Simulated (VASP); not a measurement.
Wanted: the native input for a VASP 6.6.1 run.

| Quantity | Value |
| --- | --- |
| Task | single point |
| Functional | PBE |
| Potentials or basis | VASP PAW PBE potentials, release 64 (Pt, Zn, Cd) |
| Cutoff | 520 eV |
| k mesh | 2 × 5 × 2 |
| Occupations | methfessel-paxton, width 0.15 eV |
| Spin | no spin polarisation |
| Dipole correction | no |
| Further INCAR settings | ALGO = Normal; EDIFF = 1e-06; NBANDS = 30 |

The structure of ZnCdPt2 lies in POSCAR:

```
ZnCdPt2
1.0
    7.2298190000      0.0000000000      0.0000000000
   -0.0970760000      2.8484480000      0.0000000000
    0.0000000000      0.0000000000     10.9429070000
Pt Zn Cd
2 1 1
Direct
    0.2362588865      0.5659481935      0.2084116222
    0.7923922854      0.5788948929      0.1823089605
    0.0240614959      1.0019084077      0.0705694565
    0.5176945918      0.0575239569      0.0651888936
```

The cell was built by a generator and needn't be a form met in nature.

These files were run (other wordings do the same):

INCAR

```
SYSTEM = ZnCdPt2
  ALGO = Normal
  EDIFF = 1E-6
  ENCUT = 520
  GGA = PE
  ISIF = 2
  ISMEAR = 1
  LASPH = .TRUE.
  LCHARG = .FALSE.
  LREAL = .FALSE.
  LWAVE = .FALSE.
  NBANDS = 30
  NELM = 100
  PREC = Accurate
  SIGMA = 0.15
```

KPOINTS

```
k-points
0
G
  2 5 2
  0 0 0
```

Potentials or basis: VASP PAW PBE potentials, release 64 (Pt, Zn, Cd).

Run with:

```bash
$ cat potpaw_PBE.64/Pt/POTCAR potpaw_PBE.64/Zn/POTCAR potpaw_PBE.64/Cd/POTCAR > POTCAR
$ mpirun -np 1 vasp_std > vasp.out
```

Results of the run:

* Largest force: 1.122 eV/Å
* Band gap on the k mesh: none (metal or under the smearing width)

Caveat: the k mesh is coarse (spacing up to 0.44 Å⁻¹), so the values aren't converged.

It took 58 s on 1 thread of Intel(R) Xeon(R) 6975P-C (Granite Rapids), on a shared host, peak memory 0.37 GiB.
